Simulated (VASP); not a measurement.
All values below come from PBE GGA, VASP's PBE PAW potentials (set 64) (plane waves; VASP).

Input for VASP

File KPOINTS:
```
kpoints
0
G
  5 4 1
0 0 0
```

**INCAR**
```
SYSTEM = PbS(110) slab
PREC = Normal
ENCUT = 400
EDIFF = 1E-6
NELM = 100
ALGO = Normal
LREAL = .FALSE.
LASPH = .TRUE.
ISMEAR = 0
SIGMA = 0.05
GGA = PE
LMAXMIX = 4
LWAVE = .FALSE.
LCHARG = .FALSE.
NELMIN = 4
LDIPOL = .TRUE.
IDIPOL = 3
DIPOL = 0.5 0.5 0.5
LVHAR = .TRUE.
LORBIT = 11
```

**POSCAR**
```
PbS(110) slab
1
    4.2466540690     0.0000000000     0.0000000000
    0.0000000000     6.0056761798     0.0000000000
    0.0000000000     0.0000000000    27.9058121569
Pb S
6 6
Direct
  0.0000000000   0.0000000000   0.3072086889
  0.5000000000   0.5000000000   0.3770231042
  0.0000000000   0.0000000000   0.4639448333
  0.5000000000   0.5000000000   0.5360551667
  0.0000000000   0.0000000000   0.6229768958
  0.5000000000   0.5000000000   0.6927913111
  0.5000000000   0.0000000000   0.3704040271
  0.0000000000   0.5000000000   0.3130883611
  0.5000000000   0.0000000000   0.5291473120
  0.0000000000   0.5000000000   0.4708526880
  0.5000000000   0.0000000000   0.6869116389
  0.0000000000   0.5000000000   0.6295959729
```

POTCAR, in this order: Pb_d S (PBE.64 set). Program: vasp_std. Read from the step before: WAVECAR.

**Question.** What does the run give for the energy per atom (σ→0)?

**Answer.** 
The energy per atom (σ→0) is -4.311 eV/atom.

File OSZICAR:
```
       N       E                     dE             d eps       ncg     rms          rms(c)
DAV:   1    -0.517347051082E+02   -0.51735E+02   -0.20975E-04  1968   0.627E-02    0.203E-02
DAV:   2    -0.517346777262E+02    0.27382E-04   -0.88186E-05  1800   0.483E-02    0.123E-02
DAV:   3    -0.517346752889E+02    0.24373E-05   -0.16058E-05  1408   0.134E-02    0.129E-02
DAV:   4    -0.517346752071E+02    0.81802E-07   -0.38115E-06  1240   0.861E-03
   1 F= -.51734675E+02 E0= -.51734675E+02  d E =-.701773E-13
```

The cell is a thin slab with vacuum, built from PbS (rock salt): (110) face.
